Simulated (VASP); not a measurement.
# Quasiparticle energies of SnSe2 in VASP, part 2 of 4

Wanted: how far GW moves the Kohn-Sham levels of SnSe2. The cell is of the CdI2 type, one of the forms listed for this formula. The start is a cell from a database of measured crystal structures.

VASP 6.6.1, plane waves and PAW; the level of theory is named at each step.

So far. Step 2 (Ground state): The cell has a gap of 0.718 eV on mesh and path and a pressure of +5.2 GPa, which holds the misfit of the given cell and coordinates with this functional, and any error of cutoff, mesh and data sets. Spin-orbit coupling is left out, which can shift or reorder these edges. Forces of up to 0.79 eV/Å remain in these settings. Step 3 (Empty bands): WAVECAR now holds 176 bands for 26 electrons.

## Step 4: G0W0, ENCUTGW 100, bands in the sums 176

This step: G0W0 on PBE; plane waves and PAW (Sn_d_GW, Se_GW) (VASP 6.6.1).

G0W0 keeps orbitals and screening fixed and shifts each of the lowest NBANDSGW levels once.

INCAR reads:

```
SYSTEM = SnSe2
PREC = Accurate
ENCUT = 330
ISMEAR = 0
SIGMA = 0.01
LREAL = .FALSE.
GGA = PE
NBANDS = 176
ALGO = EVGW0
NELMGW = 1
ENCUTGW = 100
NOMEGA = 48
PRECFOCK = Fast
NBANDSGW = 24
LWAVE = .FALSE.
LCHARG = .FALSE.
```

POSCAR reads:

```
SnSe2
1.0
    3.8110000000      0.0000000000      0.0000000000
   -1.9055000000      3.3004228138      0.0000000000
    0.0000000000      0.0000000000      6.1360000000
Sn Se
1 2
Direct
    0.0000000000      0.0000000000      0.0000000000
    0.3333333333      0.6666666667      0.2490000000
    0.6666666667      0.3333333333      0.7510000000
```

KPOINTS reads:

```
Automatic mesh
0
Gamma
6 6 4
0 0 0
```

PAW data sets: Sn_d_GW and Se_GW (PBE family, release 64).

Command:

```sh
mpirun -np 8 vasp_std
```

The program printed:

```text
[banner, memory and clock lines left out]
running    8 mpi-ranks, on    1 nodes
 distrk:  each k-point on    8 cores,    1 groups
 distr:  one band on    1 cores,    8 groups

 POSCAR found type information on POSCAR SnSe
 POSCAR found :  2 types and       3 ions
 [... a notice as in an earlier step ...]

|                                                                             |
|           W    W    AA    RRRRR   N    N  II  N    N   GGGG   !!!           |
|           W    W   A  A   R    R  NN   N  II  NN   N  G    G  !!!           |
|           W    W  A    A  R    R  N N  N  II  N N  N  G       !!!           |
|           W WW W  AAAAAA  RRRRR   N  N N  II  N  N N  G  GGG   !            |
|           WW  WW  A    A  R   R   N   NN  II  N   NN  G    G                |
|           W    W  A    A  R    R  N    N  II  N    N   GGGG   !!!           |
|                                                                             |
|     The default for ENCUTGWSOFT is different in this version of VASP.       |
|     please manually set ENCUTGWSOFT =100 in the INCAR file.                 |
|                                                                             |

 LDA part: xc-table for (Slater+PW92), standard interpolation
 found WAVECAR, reading the header
 POSCAR, INCAR and KPOINTS ok, starting setup
 FFT: planning ... GRIDC
 FFT: planning ... GRID_SOFT
 FFT: planning ... GRID
 reading WAVECAR
 the WAVECAR file was read successfully
 initial charge from wavefunction
 available memory per node:     87.26 GB, setting MAXMEM to     89353

 The Fermi energy was updated, please check that it is located mid-gap
 values below the HOMO (VB) or above the LUMO (CB) will cause erroneous energies
 E-fermi :   3.7433

 calculate exact exchange contribution
 the WAVEDER file was read successfully
energies w=
    0.000    0.000    0.354    0.000    0.707    0.000    1.056    0.000
    1.402    0.000    1.742    0.000    2.077    0.000    2.406    0.000
    2.729    0.000    3.045    0.000    3.356    0.000    3.662    0.000
    3.963    0.000    4.261    0.000    4.557    0.000    4.851    0.000
    5.144    0.000    5.439    0.000    5.736    0.000    6.037    0.000
    6.343    0.000    6.656    0.000    6.978    0.000    7.312    0.000
    7.659    0.000    8.022    0.000    8.405    0.000    8.812    0.000
    9.248    0.000    9.717    0.000   10.227    0.000   10.787    0.000
   11.405    0.000   12.098    0.000   12.880    0.000   13.776    0.000
   14.815    0.000   16.039    0.000   17.506    0.000   19.302    0.000
   21.553    0.000   24.460    0.000   28.358    0.000   33.854    0.000
   42.165    0.000   56.154    0.000   84.527    0.000  172.276    0.000
 responsefunction array rank=     192
 LDA part: xc-table for (Slater+PW92), standard interpolation

 min. memory requirement per mpi rank    284.9 MB, per node   2279.5 MB

 allocating   6 responsefunctions rank=   192
 shmem allocating  48 responsefunctions rank=   192
 response function shared by NCSHMEM nodes    1
 Doing            6  frequencies on each core in blocks of           48
NQ=   1    0.0000    0.0000    0.0000,
|.........|.........|.........|.........|.........|.........|.........|.........
 performed        813000 updates of chi_q(r,r)
 total number of BLAS operations        168.60 Gflops
NQ=   2    0.1667   -0.0000    0.0000,
|.........|.........|.........|.........|.........|.........|.........|.........
 performed       2386000 updates of chi_q(r,r)
 total number of BLAS operations        528.09 Gflops
NQ=   3    0.3333    0.0000    0.0000,
|.........|.........|.........|.........|.........|.........|.........|.........
 performed       3959000 updates of chi_q(r,r)
 total number of BLAS operations        900.45 Gflops
NQ=   4    0.5000    0.0000    0.0000,
|.........|.........|.........|.........|.........|.........|.........|.........
 performed       5084000 updates of chi_q(r,r)
 total number of BLAS operations       1160.69 Gflops
NQ=   5    0.1667    0.1667    0.0000,
|.........|.........|.........|.........|.........|.........|.........|.........
 performed       6657000 updates of chi_q(r,r)
 total number of BLAS operations       1546.16 Gflops
NQ=   6    0.3333    0.1667    0.0000,
|.........|.........|.........|.........|.........|.........|.........|.........
 performed       8483000 updates of chi_q(r,r)
 total number of BLAS operations       2014.42 Gflops
NQ=   7    0.3333    0.3333    0.0000,
|.........|.........|.........|.........|.........|.........|.........|.........
 performed       9464000 updates of chi_q(r,r)
 total number of BLAS operations       2277.50 Gflops
NQ=   8    0.0000    0.0000    0.2500,
|.........|.........|.........|.........|.........|.........|.........|.........
 performed      10445000 updates of chi_q(r,r)
 total number of BLAS operations       2526.41 Gflops
NQ=   9    0.1667   -0.0000    0.2500,
|.........|.........|.........|.........|.........|.........|.........|.........
 performed      12018000 updates of chi_q(r,r)
 total number of BLAS operations       2890.16 Gflops
NQ=  10    0.0000    0.1667    0.2500,
|.........|.........|.........|.........|.........|.........|.........|.........
 performed      13574000 updates of chi_q(r,r)
 total number of BLAS operations       3250.01 Gflops
NQ=  11    0.3333    0.0000    0.2500,
|.........|.........|.........|.........|.........|.........|.........|.........
 performed      15147000 updates of chi_q(r,r)
 total number of BLAS operations       3635.48 Gflops
NQ=  12    0.0000    0.3333    0.2500,
|.........|.........|.........|.........|.........|.........|.........|.........
 performed      16703000 updates of chi_q(r,r)
 total number of BLAS operations       4016.81 Gflops
NQ=  13    0.5000    0.0000    0.2500,
|.........|.........|.........|.........|.........|.........|.........|.........
 performed      18276000 updates of chi_q(r,r)
 total number of BLAS operations       4406.70 Gflops
NQ=  14    0.1667    0.1667    0.2500,
|.........|.........|.........|.........|.........|.........|.........|.........
 performed      20102000 updates of chi_q(r,r)
 total number of BLAS operations       4854.26 Gflops
NQ=  15    0.3333    0.1667    0.2500,
|.........|.........|.........|.........|.........|.........|.........|.........
 performed      21928000 updates of chi_q(r,r)
 total number of BLAS operations       5317.30 Gflops
NQ=  16   -0.1667    0.5000    0.2500,
|.........|.........|.........|.........|.........|.........|.........|.........
 performed      23754000 updates of chi_q(r,r)
 total number of BLAS operations       5780.34 Gflops
NQ=  17    0.3333    0.3333    0.2500,
|.........|.........|.........|.........|.........|.........|.........|.........
 performed      24837000 updates of chi_q(r,r)
 total number of BLAS operations       6061.15 Gflops
NQ=  18    0.0000    0.0000    0.5000,
|.........|.........|.........|.........|.........|.........|.........|.........
 performed      25650000 updates of chi_q(r,r)
 total number of BLAS operations       6267.23 Gflops
NQ=  19    0.1667   -0.0000    0.5000,
|.........|.........|.........|.........|.........|.........|.........|.........
 performed      27223000 updates of chi_q(r,r)
 total number of BLAS operations       6675.04 Gflops
NQ=  20    0.3333    0.0000    0.5000,
|.........|.........|.........|.........|.........|.........|.........|.........
 performed      28796000 updates of chi_q(r,r)
 total number of BLAS operations       7038.79 Gflops
NQ=  21    0.5000    0.0000    0.5000,
|.........|.........|.........|.........|.........|.........|.........|.........
 performed      29921000 updates of chi_q(r,r)
 total number of BLAS operations       7330.55 Gflops
NQ=  22    0.1667    0.1667    0.5000,
|.........|.........|.........|.........|.........|.........|.........|.........
 performed      31494000 updates of chi_q(r,r)
 total number of BLAS operations       7720.44 Gflops
NQ=  23    0.3333    0.1667    0.5000,
|.........|.........|.........|.........|.........|.........|.........|.........
 performed      33320000 updates of chi_q(r,r)
 total number of BLAS operations       8173.13 Gflops
NQ=  24    0.3333    0.3333    0.5000,
|.........|.........|.........|.........|.........|.........|.........|.........
 performed      34301000 updates of chi_q(r,r)
 total number of BLAS operations       8444.91 Gflops
 resolving degeneracies of screened two electron integrals

 calculate QP shifts <psi_nk| G(iteration)W_0 |psi_nk>: iteration 1
 entering main loop
```

Wall time 14 min (8 MPI ranks of Intel Xeon Platinum 8375C at 2.90GHz (Ice Lake), shared host); peak memory 2.5 GiB; 1.9 h of CPU time.

OUTCAR, selected parts (step 4):

```text
The static configuration has the point symmetry D_3d.

 Found     24 irreducible k-points:

   k-points           NKPTS =     24   k-points in BZ     NKDIM =    144   number of bands    NBANDS=    176

   NELECT =      26.0000    total number of electrons

 E-fermi :   3.7433

 QP shifts <psi_nk| G(iteration)W_0 |psi_nk>: iteration 1
 for sc-GW calculations column KS-energies equals QP-energies in previous step
 and V_xc(KS)=  KS-energies - (<T + V_ion + V_H > + <T+V_H+V_ion>^1  + <V_x>^1)
 k-point   1 :       0.0000    0.0000    0.0000
  band No.  KS-energies  QP-energies   sigma(KS)   V_xc(KS)     V^pw_x(r,r')   Z            occupation Imag(sigma)
    ...
     10       2.6387       2.2020     -12.8406     -12.2479     -14.5048       0.7369       2.0000       0.1391
     11       2.9482       2.5673     -12.7816     -12.2608     -14.3307       0.7313       2.0000       0.1316
     12       2.9482       2.5673     -12.7816     -12.2608     -14.3307       0.7313       2.0000       0.1316
     13       3.3387       2.9142     -12.9593     -12.3831     -14.6599       0.7366       2.0000       0.1312
     14       4.4173       4.6693     -11.0352     -11.3603      -8.0233       0.7752       0.0000      -0.0189
     15       6.2752       6.4730      -9.7978     -10.0509      -5.9460       0.7817       0.0000      -0.0668
     16       7.9715       8.2815     -10.6337     -11.0389      -6.2768       0.7652       0.0000      -0.1267
     17       7.9715       8.2815     -10.6337     -11.0389      -6.2768       0.7652       0.0000      -0.1267
    ...

 k-point   2 :       0.1667   -0.0000    0.0000
  band No.  KS-energies  QP-energies   sigma(KS)   V_xc(KS)     V^pw_x(r,r')   Z            occupation Imag(sigma)
    ...
     10       1.7829       1.3412     -12.1915     -11.5871     -13.9903       0.7307       2.0000       0.1788
     11       1.8149       1.3521     -12.5183     -11.8835     -14.4180       0.7291       2.0000       0.1752
     12       3.2289       2.8488     -12.9245     -12.4083     -14.4099       0.7362       2.0000       0.1236
     13       3.3052       2.8744     -12.8808     -12.2949     -14.5714       0.7353       2.0000       0.1300
     14       5.6479       5.9536     -11.7249     -12.1308      -8.3931       0.7533       0.0000      -0.0519
     15       7.0243       7.2539      -9.9523     -10.2473      -5.9704       0.7782       0.0000      -0.0801
     16       8.1691       8.4750     -10.4559     -10.8548      -6.2459       0.7666       0.0000      -0.1219
     17       8.4583       8.7958     -10.7383     -11.1829      -6.2644       0.7591       0.0000      -0.1449
    ...

 k-point   3 :       0.3333    0.0000    0.0000
  band No.  KS-energies  QP-energies   sigma(KS)   V_xc(KS)     V^pw_x(r,r')   Z            occupation Imag(sigma)
    ...
     10       0.4816      -0.0817     -11.7497     -10.9784     -14.3213       0.7303       2.0000       0.3074
     11       0.9733       0.4761     -12.3116     -11.6295     -14.4963       0.7289       2.0000       0.2321
     12       2.7904       2.3347     -12.3875     -11.7627     -14.1213       0.7293       2.0000       0.1404
     13       3.1302       2.7344     -12.8558     -12.3167     -14.3834       0.7341       2.0000       0.1271
     14       4.8574       5.0495     -11.0530     -11.3058      -7.8013       0.7600       0.0000      -0.0399
     15       7.3197       7.5538      -9.9195     -10.2213      -5.9029       0.7755       0.0000      -0.0889
     16       8.8527       9.1726     -10.5408     -10.9644      -6.0535       0.7552       0.0000      -0.1584
     17       9.1472       9.2141      -8.9881      -9.0748      -4.7130       0.7714       0.0000      -0.1281
    ...

[... 7 parts as in an earlier step ...]

[... 5 further parts left out ...]
```

This step gave:

```
quasiparticle gap on the mesh                 : 1.386 eV
smallest direct quasiparticle gap on the mesh : 1.755 eV
gap of the starting orbitals on the mesh      : 0.8093 eV
```

GW takes the gap from 0.809 to 1.386 eV. The mesh misses a band edge: at the starting level the path gave a gap 0.09 eV smaller. Spin-orbit coupling is left out. The value holds for 176 bands, ENCUTGW = 100 eV and this mesh, and isn't shown to be converged in them.

## Step 5: Empty bands

This step: PBE; plane waves and PAW (Sn_d_GW, Se_GW) (VASP 6.6.1).

The empty bands are made again, for the run that follows.

INCAR reads:

```
SYSTEM = SnSe2
PREC = Accurate
ENCUT = 330
ISMEAR = 0
SIGMA = 0.01
LREAL = .FALSE.
GGA = PE
NBANDS = 296
ALGO = Exact
NELM = 1
LWAVE = .TRUE.
LCHARG = .FALSE.
LOPTICS = .TRUE.
NEDOS = 1000
CSHIFT = 0.1
```

POSCAR is that of step 4.

KPOINTS is that of step 4.

Command:

```sh
mpirun -np 8 vasp_std
```

The program printed:

```text
[banner, memory and clock lines left out]
running    8 mpi-ranks, on    1 nodes
[...]
[... a notice as in an earlier step ...]

 LDA part: xc-table for (Slater+PW92), standard interpolation
 found WAVECAR, reading the header
  number of bands has changed, file:    19 present:   296
  trying to continue reading WAVECAR, but it might fail
 POSCAR, INCAR and KPOINTS ok, starting setup
[...]
reading WAVECAR
 random initialization beyond band           19
 the WAVECAR file was read successfully
 initial charge from wavefunction
 entering main loop
       N       E                     dE             d eps       ncg     rms          rms(c)
DIA:   1    -0.117306410510E+02   -0.11731E+02    0.00000E+00     0   0.000E+00
   1 F= -.11730641E+02 E0= -.11730641E+02  d E =-.483014E-37
 writing wavefunctions
 optical routines
 imaginary and real dielectric function
 recalculating local potential from charge density
 direction            1
 direction            2
 direction            3
```

It took 23 s on 8 MPI ranks; peak memory 1.7 GiB; 2.9 min of CPU time.

Parts of OUTCAR (step 5):

```text
  Total        2.2783075      2.2783075      2.9388743      0.0000000     -0.0000000      0.0000000
  in kB       47.2965041     47.2965041     61.0095356      0.0000000     -0.0000000      0.0000000
  external PRESSURE =      51.8675146 kB  Pullay stress =       0.0000000 kB

 POSITION                                       TOTAL-FORCE (eV/Angst)
 -----------------------------------------------------------------------------------
      0.00000      0.00000      0.00000         0.000000      0.000000     -0.000000
     -0.00000      2.20028      1.52786        -0.000000      0.000000      0.791246
      1.90550      1.10014      4.60814         0.000000     -0.000000     -0.791246
 -----------------------------------------------------------------------------------
    total drift:                                0.000000      0.000000      0.000000

  FREE ENERGIE OF THE ION-ELECTRON SYSTEM (eV)
  ---------------------------------------------------
  free  energy   TOTEN  =       -11.7306410510 eV

  energy  without entropy=      -11.7306410510  energy(sigma->0) =      -11.73064105

[... 1 part as in an earlier step ...]

[... 2 further parts left out ...]
[key lines of the parts left out:]
E-fermi :   3.4257
```

WAVECAR now holds 296 bands for 26 electrons.

## Step 6: G0W0, ENCUTGW 140, bands in the sums 296

This step: G0W0 on PBE; plane waves and PAW (Sn_d_GW, Se_GW) (VASP 6.6.1).

ENCUTGW rises to 140 eV and the bands with it, to about the number of plane waves under that cutoff.

INCAR reads:

```
SYSTEM = SnSe2
PREC = Accurate
ENCUT = 330
ISMEAR = 0
SIGMA = 0.01
LREAL = .FALSE.
GGA = PE
NBANDS = 296
ALGO = EVGW0
NELMGW = 1
ENCUTGW = 140
NOMEGA = 48
PRECFOCK = Fast
NBANDSGW = 24
LWAVE = .FALSE.
LCHARG = .FALSE.
```

POSCAR is that of step 5.

KPOINTS is that of step 5.

Command:

```sh
mpirun -np 8 vasp_std
```

The program printed:

```text
[banner, memory and clock lines left out]
running    8 mpi-ranks, on    1 nodes
[...]
[... a notice as in an earlier step ...]

|                                                                             |
|           W    W    AA    RRRRR   N    N  II  N    N   GGGG   !!!           |
|           W    W   A  A   R    R  NN   N  II  NN   N  G    G  !!!           |
|           W    W  A    A  R    R  N N  N  II  N N  N  G       !!!           |
|           W WW W  AAAAAA  RRRRR   N  N N  II  N  N N  G  GGG   !            |
|           WW  WW  A    A  R   R   N   NN  II  N   NN  G    G                |
|           W    W  A    A  R    R  N    N  II  N    N   GGGG   !!!           |
|                                                                             |
|     The default for ENCUTGWSOFT is different in this version of VASP.       |
|     please manually set ENCUTGWSOFT =140 in the INCAR file.                 |
|                                                                             |

[...]
total number of BLAS operations      31397.14 Gflops
NQ=  20    0.3333    0.0000    0.5000,
|.........|.........|.........|.........|.........|.........|.........|.........
 performed      49101000 updates of chi_q(r,r)
 total number of BLAS operations      33101.67 Gflops
NQ=  21    0.5000    0.0000    0.5000,
|.........|.........|.........|.........|.........|.........|.........|.........
 performed      51027000 updates of chi_q(r,r)
 total number of BLAS operations      34379.83 Gflops
NQ=  22    0.1667    0.1667    0.5000,
|.........|.........|.........|.........|.........|.........|.........|.........
 performed      53706000 updates of chi_q(r,r)
 total number of BLAS operations      36257.80 Gflops
NQ=  23    0.3333    0.1667    0.5000,
|.........|.........|.........|.........|.........|.........|.........|.........
 performed      56811000 updates of chi_q(r,r)
 total number of BLAS operations      38289.94 Gflops
NQ=  24    0.3333    0.3333    0.5000,
|.........|.........|.........|.........|.........|.........|.........|.........
 performed      58495000 updates of chi_q(r,r)
 total number of BLAS operations      39407.83 Gflops
 resolving degeneracies of screened two electron integrals

 calculate QP shifts <psi_nk| G(iteration)W_0 |psi_nk>: iteration 1
 entering main loop
[key lines of the parts left out:]
E-fermi :   3.7433
```

Run time: 25 min. Hardware: 8 MPI ranks; peak memory 3.4 GiB; 3.3 h of CPU time.

Parts of OUTCAR (step 6):

```text
 QP shifts <psi_nk| G(iteration)W_0 |psi_nk>: iteration 1
 for sc-GW calculations column KS-energies equals QP-energies in previous step
 and V_xc(KS)=  KS-energies - (<T + V_ion + V_H > + <T+V_H+V_ion>^1  + <V_x>^1)
 k-point   1 :       0.0000    0.0000    0.0000
  band No.  KS-energies  QP-energies   sigma(KS)   V_xc(KS)     V^pw_x(r,r')   Z            occupation Imag(sigma)
    ...
     10       2.6387       2.0436     -13.0568     -12.2479     -14.5048       0.7358       2.0000       0.0857
     11       2.9482       2.4118     -12.9955     -12.2608     -14.3307       0.7300       2.0000       0.0848
     12       2.9482       2.4118     -12.9955     -12.2608     -14.3307       0.7300       2.0000       0.0848
     13       3.3387       2.7489     -13.1850     -12.3831     -14.6599       0.7354       2.0000       0.0848
     14       4.4173       4.5190     -11.2289     -11.3603      -8.0233       0.7742       0.0000      -0.0586
     15       6.2752       6.3672      -9.9331     -10.0509      -5.9460       0.7811       0.0000      -0.1034
     16       7.9715       8.1495     -10.8060     -11.0389      -6.2768       0.7645       0.0000      -0.1484
     17       7.9715       8.1495     -10.8060     -11.0389      -6.2768       0.7645       0.0000      -0.1484
    ...

[... 1 part as in an earlier step ...]

[... 2 further parts left out ...]
[key lines of the parts left out:]
E-fermi :   3.7433
```

The gap is now 1.421 eV, +36 meV against the GW run before. The mesh misses a band edge: at the starting level the path gave a gap 0.09 eV smaller. Spin-orbit coupling is left out.

(Continued in part 3 of 4.)

[Lines on the potential files, build, host, timing and source positions are cut from VASP's logs without a mark.]

[Logs are printed without paths, hosts, clocks, repeated set-up lines and the standing remarks that a program may print on its own settings, such as how far it seeks lower states.]

[Hosts, paths, dates, database ids (printed as entryN), source tags and the programs' standing remarks are cut or masked in the printed files.]

[Pressures printed for these runs are not shown converged in the cutoff: they can be off by several GPa and have the wrong sign.]

[In band tables of VASP the shares of atoms and orbitals are scaled to a sum of 1 inside the atoms' spheres.]
